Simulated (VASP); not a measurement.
All values below come from PBEsol GGA, VASP's PBE PAW potentials (set 64) (plane waves; VASP).

VASP ran on this input.

### KPOINTS
```
Automatic mesh
0
Gamma
11 11 11
0 0 0
```

INCAR:
```
SYSTEM  =  SrTe
PREC  =  Accurate; ENCUT  =  500; LREAL  =  .FALSE.
LASPH  =  .TRUE.
EDIFF  =  1E-6; NELM  =  100; ALGO  =  Normal
LMAXMIX  =  4
ISMEAR  =  1; SIGMA  =  0.1
GGA  =  PS
IBRION  =  2; NSW  =  40; ISIF  =  3
EDIFFG  =  -0.02; PSTRESS  =  450
LWAVE  =  .FALSE.; LCHARG  =  .FALSE.
```

File POSCAR:
```
SrTe
1.0
  0.0000000000   2.9135004322   2.9135004322
  2.9135004322   0.0000000000   2.9135004322
  2.9135004322   2.9135004322   0.0000000000
Sr Te
1 1
Cartesian
  0.0000000000   0.0000000000   0.0000000000
  2.9135004322   2.9135004322   2.9135004322
```

POTCAR, in this order: Sr_sv Te (PBE.64 set). Program: vasp_std.

Energy and stress use the plane-wave basis of the starting cell. Unless said otherwise, spin-orbit coupling is left out, though it shifts the bands of the heavy elements here.

**Question.** Estimate the energy per atom (σ→0), volume per atom, band gap (on the k-mesh).

**Answer.** 
```json
{
  "energy per atom (σ→0)": "-3.125 eV/atom",
  "band gap (on the k-mesh)": "none (metal, semimetal or under 0.01 eV)",
  "volume_per_atom": "22.49 Å³/atom"
}
```

File OSZICAR:
```
...
       N       E                     dE             d eps       ncg     rms          rms(c)
DAV:   1    -0.625042061907E+01    0.23672E-01   -0.59816E-03  1424   0.674E-01    0.206E-01
DAV:   2    -0.625026104035E+01    0.15958E-03   -0.57533E-04  1656   0.211E-01    0.119E-01
DAV:   3    -0.625018672616E+01    0.74314E-04   -0.13219E-04  2356   0.866E-02    0.809E-02
DAV:   4    -0.625018542007E+01    0.13061E-05   -0.26403E-05  2148   0.313E-02    0.355E-02
DAV:   5    -0.625018886792E+01   -0.34479E-05   -0.89672E-06  2168   0.172E-02    0.439E-03
DAV:   6    -0.625018951174E+01   -0.64382E-06   -0.39902E-07   840   0.607E-03
   5 F= 0.63816626E+01 E0= 0.63817064E+01  d E =-.223396E+00
```

The compound is SrTe in the rock salt structure. This run relaxes it under an external pressure of 45 GPa, where real SrTe has already gone over to the caesium chloride structure, so the compressed rock salt cell is hypothetical. Symmetry was kept, so distortions that lower it aren't found.
